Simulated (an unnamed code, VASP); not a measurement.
## Au (Au wire along [110], 8 atoms a period) in two plane-wave programs

Aim: how closely do two programs agree when they are given the same cell, functional and k mesh? Of the first pair: The structure shown is the start of the unnamed-code relaxation below; VASP solves that cell, so the two are compared at the walk's first step.

Main program and level: unnamed code; plane waves, with VASP 6.6.1 beside it; PBE.

### 1. The structure

The cell holds 8 atoms: 8 Au. Cell: a = 10.960 Å, b = 12.683 Å, c = 2.942 Å, α = 90.0°, β = 90.0°, γ = 90.0°. Vacuum lies along a and b. The structure's axis is c.

### 2. The unnamed code: relaxation, PBE

The unnamed code runs on its PAW soft_1 files.

The two programs are compared at the cell with which this relaxation starts, whose forces are those of its first step.

The input, input.yaml:

```yaml
crystal:
  lattice:
    - [10.96, 0.0, 0.0]
    - [0.0, 12.683, 0.0]
    - [0.0, 0.0, 2.9415642097]
  atoms:
    - { symbol: Au, position: [0.310218978, 0.731934749, 0.0] }
    - { symbol: Au, position: [0.310218978, 0.500005063, 0.0] }
    - { symbol: Au, position: [0.689781022, 0.731934749, 0.0] }
    - { symbol: Au, position: [0.689781022, 0.500005063, 0.0] }
    - { symbol: Au, position: [0.5, 0.38404022, 0.5] }
    - { symbol: Au, position: [0.5, 0.615969906, 0.5] }
    - { symbol: Au, position: [0.310218978, 0.268075376, 0.0] }
    - { symbol: Au, position: [0.689781022, 0.268075376, 0.0] }
kpoints:
  mp_grid: { grid: [1, 1, 28] }
scf:
  occupations: { method: fermi_dirac, width: 0.05 }
hamiltonian:
  xc: pbe
  pseudopotentials: { kind: paw, paw: { folder: soft_1 } }
relax:
  cell: { fix: [a, b, alpha, beta, gamma] }
  max_steps: 45
  f_tol: 0.03
```

Command:

```bash
dft run input.yaml --threads 4 --pin off --max-ram 16384MiB --backend cpu --events-out ev --progress --plain --runs-dir out
```

Numbers of over 12 decimals in the logs are rounded to 6 here.

Log:

```text
Engine: dft, aarch64-unknown-linux-gnu
Pseudopotentials: kind: paw
Pseudopotential: Au, paw, valence charge 19, recommended cutoff 420 eV (normal), soft_1/Au.paw
Functional definition: PBE
  parameter kappa = 0.804
  parameter beta = 0.066725
  exchange = pbe_x(kappa = kappa, mu = beta*pi^2/3)
  correlation = pbe_c(beta = beta)
Crystal: 8 atoms, lattice volume = 408.894 Å³
Basis set: ecut = 420 eV, 7967 PW (Γ), exchange–correlation on 150×180×40 points (8 copies of the dense FFT grid, shifted against one another)
Bands: 92, of which v1, the nominal top of the filled ones, is band 76 counted from 1 (75 counted from 0)
Symmetry: 8 space group operations
Space group: Pmmm (ITA 47), of the structure as read, at distance tolerance 7.4e-5 Å
k-points: 15 of 28
Non-local potential: Au, projectors of the file, l = 0: 3, l = 1: 2, l = 2: 2, l = 3: 1
PAW form: soft (Blöchl's): semilocal exchange-correlation on the pseudo side does not see the compensation charge
PAW one-centre angular grid: Au, 590 points (default); XC on 64 Gauss nodes
Initial density: superposition of atomic densities (neutral atoms: chi_scale 0, normalization atom)
Initial wavefunctions: pseudopotential atomic-orbital guess
Functional: x = pbe(κ = 0.804, μ = 0.219515), c = pbe(β = 0.066725)
SCF iter   1: F=—  HF=-105206.065424 eV  |F-HF|=—  |Δ(HF+E_count)|=         —  Δρ=3.22e-2  dr2=5.32e0  ethr=3.10e-3  ⟨swp⟩=6.1  Hψ=5315  notcnv=0  defer=12
preconditioner: auto → LDOS  [metal: Δε(μ)=0.082 eV  Ē_g=7.018 eV  σ=0.050 eV  W_gap=0.37  n_scr=78 (ndim 8)  ℏωp=17.2 eV  f_vac=0.526  D(μ)=3.96/eV (n_scr^D=20)  β→1.0]
SCF iter   2: F=—  HF=-105206.259745 eV  |F-HF|=—  |Δ(HF+E_count)|=   1.94e-1  Δρ=3.42e-2  dr2=5.37e0  ethr=3.10e-3  ⟨swp⟩=2.9  Hψ=2786  notcnv=0  defer=127
SCF iter   3: F=—  HF=-105204.647256 eV  |F-HF|=—  |Δ(HF+E_count)|=    1.61e0  Δρ=2.84e-3  dr2=3.48e-2  ethr=3.10e-3  ⟨swp⟩=2.1  Hψ=2317  notcnv=0  defer=126
SCF iter   4: F=—  HF=-105204.644552 eV  |F-HF|=—  |Δ(HF+E_count)|=   2.70e-3  Δρ=1.37e-3  dr2=2.57e-2  ethr=2.29e-5  ⟨swp⟩=2.4  Hψ=2724  notcnv=0  defer=121
SCF iter   5: F=—  HF=-105204.640423 eV  |F-HF|=—  |Δ(HF+E_count)|=   4.13e-3  Δρ=4.82e-4  dr2=1.02e-3  ethr=1.69e-5  ⟨swp⟩=2.0  Hψ=1985  notcnv=0  defer=121
SCF iter   6: F=—  HF=-105204.640741 eV  |F-HF|=—  |Δ(HF+E_count)|=   3.19e-4  Δρ=1.47e-4  dr2=1.79e-4  ethr=6.69e-7  ⟨swp⟩=2.0  Hψ=2043  notcnv=0  defer=121
SCF iter   7: F=—  HF=-105204.640746 eV  |F-HF|=—  |Δ(HF+E_count)|=   4.82e-6  Δρ=6.32e-5  dr2=2.62e-5  ethr=1.18e-7  ⟨swp⟩=2.1  Hψ=1922  notcnv=0  defer=121
SCF iter   8: F=—  HF=-105204.640351 eV  |F-HF|=—  |Δ(HF+E_count)|=   3.95e-4  Δρ=2.11e-5  dr2=1.64e-6  ethr=1.73e-8  ⟨swp⟩=2.0  Hψ=1958  notcnv=0  defer=121
SCF iter   9: F=—  HF=-105204.640351 eV  |F-HF|=—  |Δ(HF+E_count)|=   6.06e-7  Δρ=5.33e-6  dr2=1.94e-7  ethr=1.08e-9  ⟨swp⟩=2.3  Hψ=1933  notcnv=0  defer=121
SCF iter  10: F=-105204.640351 eV  HF=-105204.640351 eV  |F-HF|=1.38e-8  |Δ(HF+E_count)|=   4.29e-9  Δρ=2.23e-6  dr2=3.57e-8  ethr=6.58e-11  ⟨swp⟩=4.9  Hψ=4677  notcnv=0
SCF 1 converged in 10 iterations: F = -105204.640351 eV  dr2 = 3.57e-8
  greatest PAW one-centre occupation: 1.000 electrons in one spin orbital (limit 2), on the Au atom at site 5 (counted from 0), in its partial waves of l = 0
relax step   1: F+E_penalty+E_count = -105204.64035139 eV  Δ(F+E_penalty+E_count) = +0.000e0 eV  max|allowed force component| = 6.738e-1 eV/Å  Δτ_max = 0.0000 Å  P = -3.091 GPa  Ω = 408.894 Å³  fix = [a, b, alpha, beta, gamma]  reactions: a -1.636, b -2.613 GPa  (10 SCF iters, dr2 threshold 1.00e-7 eV, accepted)
[...]
relax step   7: F+E_penalty+E_count = -105205.50894974 eV  Δ(F+E_penalty+E_count) = -1.001e-2 eV  max|allowed force component| = 1.609e-2 eV/Å  Δτ_max = 0.0927 Å  P = -0.042 GPa  Ω = 381.758 Å³  energy of the carried Pulay correction = +3.324e-3 eV  fix = [a, b, alpha, beta, gamma]  reactions: a -0.099, b -0.049 GPa  (12 SCF iters, accepted)
[...]
relax step   8: F+E_penalty+E_count = -105205.51046205 eV  Δ(F+E_penalty+E_count) = -1.512e-3 eV  max|allowed force component| = 1.785e-2 eV/Å  Δτ_max = 0.0638 Å  P = -0.105 GPa  Ω = 381.895 Å³  energy of the carried Pulay correction = +3.306e-3 eV  fix = [a, b, alpha, beta, gamma]  reactions: a -0.171, b -0.105 GPa  (11 SCF iters, accepted)
[...]
relax step   9: F+E_penalty+E_count = -105205.50711690 eV  Δ(F+E_penalty+E_count) = +3.345e-3 eV  max|allowed force component| = 1.763e-2 eV/Å  Δτ_max = 0.0000 Å  P = -0.106 GPa  Ω = 381.895 Å³  fix = [a, b, alpha, beta, gamma]  reactions: a -0.171, b -0.105 GPa  stress off target by 4.15e-2 GPa on what of the cell is left free  SCF on the basis re-selected at this cell (its energy is not comparable with the rows above)  (7 SCF iters)
basis re-selected at this cell: Δ(F+E_penalty+E_count) = +3.345e-3 eV, ΔP = -0.001 GPa vs the last step (what re-selecting the basis moved, of the pressure what is left beyond the Pulay correction that the steps carried, after the strain that the cell walked since its last selection, with what the two solves' SCF thresholds leave and, on support functions, any second-order correction that the steps lacked; it is no m [...]
SCF converged after 7 iterations
Free energy (F): -105205.507117 eV
Harris-Foulkes:  -105205.507117 eV  (|F-HF|=2.91e-11)
Internal energy: -105205.480012 eV  (E = F + TS)
E sigma→0 (E₀):  -105205.493564 eV
Entropy (-TS):   -0.027105 eV (-3.388 meV/atom)
Fermi energy:    4.052977 eV
--- Per-component energies (eV) ---
  E_band       = -4072.895525
  E_kinetic    = 4623.766711
  E_local      = -63421.691372  (includes V_loc(G=0)·N_el)
  E_nonlocal   = 785.900228
  E_hartree    = 29598.580758
  E_xc         = -1714.698968
  E_vxc        = -2080.297616  (∫ρ·V_xc dr)
  E_paw        = -77856.890438  (= ΣΔE_a)
  E_vpaw       = -3177.748079  (= ΣTr[D̂ρ^β])
  E_aug_tail   = 0.012898  (compensation charges beyond the density's cutoff)
  E_ewald      = 2779.540172
  E_smearing   = -0.027105  (= −TS)
  E_closure    = -0.000000  (closes the sum)
  Σ components = -105205.507117   (vs F -105205.507117, Δ=0.00e0)
--- Forces (eV/Å), atoms counted from 1 ---
  atom   1  Au     0.01762725    -0.01355185     0.00000000
  atom   2  Au    -0.00190770    -0.00000000    -0.00000000
  atom   3  Au    -0.01762725    -0.01355185    -0.00000000
  atom   4  Au     0.00190770     0.00000000     0.00000000
  atom   5  Au     0.00000000    -0.00084794    -0.00000000
  atom   6  Au    -0.00000000     0.00084794     0.00000000
  atom   7  Au     0.01762725     0.01355185     0.00000000
  atom   8  Au    -0.01762725     0.01355185    -0.00000000
  max |Σ_I F_I| component: 6.94e-18 eV/Å
--- Stress (GPa, compression-positive) ---
       -0.171477      -0.000000      -0.000000
       -0.000000      -0.105226       0.000000
       -0.000000       0.000000      -0.041477
  P = ⅓ Tr σ = -0.1061 GPa (-1.061 kbar)
--- Relaxed structure (8 steps of the walk, 7 accepted, 1 SCFs on fresh bases) ---
  F+E_penalty+E_count = -105205.50711690 eV   max|allowed force component| = 1.763e-2 eV/Å   (the final SCF, on the basis selected at the relaxed cell)
  cell:  # Å, volume = 381.8949 Å³
    - [10.96, 0, 0]
    - [0, 12.683, 0]
    - [0, 0, 2.747333]
  atoms:
    - { symbol: Au, position: [0.279190, 0.709177, -5.445820738708814e-18] }
    - { symbol: Au, position: [0.350004, 0.5, 0] }
    - { symbol: Au, position: [0.720810, 0.709177, -5.4458207387088114e-18] }
    - { symbol: Au, position: [0.649996, 0.5, 0] }
    - { symbol: Au, position: [0.5, 0.339575, 0.500000] }
    - { symbol: Au, position: [0.5, 0.660425, 0.500000] }
    - { symbol: Au, position: [0.279190, 0.290823, 5.4458207387088114e-18] }
    - { symbol: Au, position: [0.720810, 0.290823, 5.4458207387088145e-18] }
```

The job ended after 81 s (4 threads of Arm Neoverse V1, shared host; peak memory 1.2 GiB).

### 3. VASP: single point, PBE, start cell, pair 1

The same cell, functional, mesh and smearing now go to VASP, with its own data sets.

Lines of VASP's logs that name or quote its potential files are left out.

The input, INCAR:

```
SYSTEM = Au
PREC = Accurate
ENCUT = 400
EDIFF = 1E-06
NELM = 120
ISMEAR = -1
SIGMA = 0.05
LREAL = .FALSE.
ALGO = Normal
GGA = PE
NBANDS = 54
LASPH = .TRUE.
LORBIT = 11
LWAVE = .FALSE.
LCHARG = .FALSE.
ISIF = 2
GGA_COMPAT = .FALSE.
KPAR = 2
```

The input, POSCAR:

```
Au
1.0
   10.9600000000      0.0000000000      0.0000000000
    0.0000000000     12.6830000000      0.0000000000
    0.0000000000      0.0000000000      2.9415640000
Au
8
Direct
    0.3102189781      0.7319296696      0.0000000000
    0.3102189781      0.5000000000      0.0000000000
    0.6897810219      0.7319296696      0.0000000000
    0.6897810219      0.5000000000      0.0000000000
    0.5000000000      0.3840351652      0.5000000000
    0.5000000000      0.6159648348      0.5000000000
    0.3102189781      0.2680703304      0.0000000000
    0.6897810219      0.2680703304      0.0000000000
```

The input, KPOINTS:

```
Automatic mesh
0
Gamma
1 1 28
0 0 0
```

The projector-augmented-wave data sets are Au (PBE family, release 64).

Command:

```bash
mpirun -np 2 vasp_std
```

Log:

```text
[banner, memory and clock lines left out]
running    2 mpi-ranks, on    1 nodes
 distrk:  each k-point on    1 cores,    2 groups
 distr:  one band on    1 cores,    1 groups

 POSCAR found type information on POSCAR Au
 POSCAR found :  1 types and       8 ions
 LDA part: xc-table for (Slater+PW92), standard interpolation
 POSCAR, INCAR and KPOINTS ok, starting setup
 FFT: planning ... GRIDC
 FFT: planning ... GRID_SOFT
 FFT: planning ... GRID
 WAVECAR not read
 entering main loop
       N       E                     dE             d eps       ncg     rms          rms(c)
DAV:   1     0.498698442557E+03    0.49870E+03   -0.32916E+04  1620   0.111E+03
DAV:   2     0.109271951164E+02   -0.48777E+03   -0.45430E+03  1966   0.239E+02
DAV:   3    -0.215182008824E+02   -0.32445E+02   -0.31206E+02  1924   0.559E+01
DAV:   4    -0.222219319126E+02   -0.70373E+00   -0.70217E+00  1824   0.856E+00
DAV:   5    -0.222413668490E+02   -0.19435E-01   -0.19427E-01  1970   0.142E+00    0.141E+01
DAV:   6    -0.208292281361E+02    0.14121E+01   -0.46939E+00  1722   0.119E+01    0.106E+01
DAV:   7    -0.207635742678E+02    0.65654E-01   -0.40716E-01  1708   0.401E+00    0.513E+00
DAV:   8    -0.207564304953E+02    0.71438E-02   -0.71840E-02  1814   0.269E+00    0.128E+00
DAV:   9    -0.207529838890E+02    0.34466E-02   -0.11094E-02  1774   0.108E+00    0.131E-01
DAV:  10    -0.207530888052E+02   -0.10492E-03   -0.31826E-03  1822   0.346E-01    0.963E-02
DAV:  11    -0.207530390720E+02    0.49733E-04   -0.56471E-04  1720   0.217E-01    0.334E-02
DAV:  12    -0.207530534821E+02   -0.14410E-04   -0.64038E-05  1750   0.356E-02    0.196E-02
DAV:  13    -0.207530514032E+02    0.20789E-05   -0.15156E-05  1844   0.349E-02    0.574E-03
DAV:  14    -0.207530519212E+02   -0.51798E-06   -0.94899E-06  1668   0.122E-02
   1 F= -.20753052E+02 E0= -.20736709E+02  d E =-.326849E-01
```

(Continued in part 2 of 2.)

[Lines on the potential files, build, host, timing and source positions are cut from VASP's logs without a mark.]

[Logs are printed without paths, hosts, clocks, repeated set-up lines and the standing remarks that a program may print on its own settings, such as how far it seeks lower states.]

[Hosts, paths, dates, database ids (printed as entryN), source tags and the programs' standing remarks are cut or masked in the printed files.]

[VASP runs that did not converge can be left out without a line of their own.]
